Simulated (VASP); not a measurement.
Data:

```xyz
3
Lattice="0.0000 2.6074 2.6074 2.6074 0.0000 2.6074 2.6074 2.6074 0.0000" Properties=species:S:1:pos:R:3 pbc="T T T"
Li     1.3037     1.3037     1.3037
Li     3.9111     3.9111     3.9111
Se     0.0000     0.0000     0.0000
```

The numbers are results of PBEsol GGA, VASP's PBE PAW potentials (set 64) (plane waves; VASP), not measurements. Run with 620 eV cut-off, 7×7×7 Γ-centred mesh, Gaussian smearing of 0.050 eV, potentials Li_sv Se.

The starting cell is already compressed, with a computed pressure of about 30 GPa. Energy and stress use the plane-wave basis of the starting cell.

Q: The ions, cell shape and volume at an external pressure of 45.0 GPa are relaxed. Predict the relaxed structure.

A: 
```xyz
3
Lattice="0.0000 2.5258 2.5258 2.5258 0.0000 2.5258 2.5258 2.5258 0.0000" Properties=species:S:1:pos:R:3 pbc="T T T"
Li     1.2629     1.2629     1.2629
Li     3.7887     3.7887     3.7887
Se     0.0000     0.0000     0.0000
```
Space group Fm-3m (225), at a tolerance of 0.03 Å.

Q: How do energy and volume change from the first to the last step?

A: The energy (σ→0) changes by +248.4 meV/atom and the volume by -9.1 %, in 3 ionic steps.

The compound is Li2Se in the antifluorite structure. This run relaxes it under an external pressure of 45 GPa. Symmetry was kept, so distortions that lower it aren't found, and other phases that may be more stable at this pressure weren't tried.
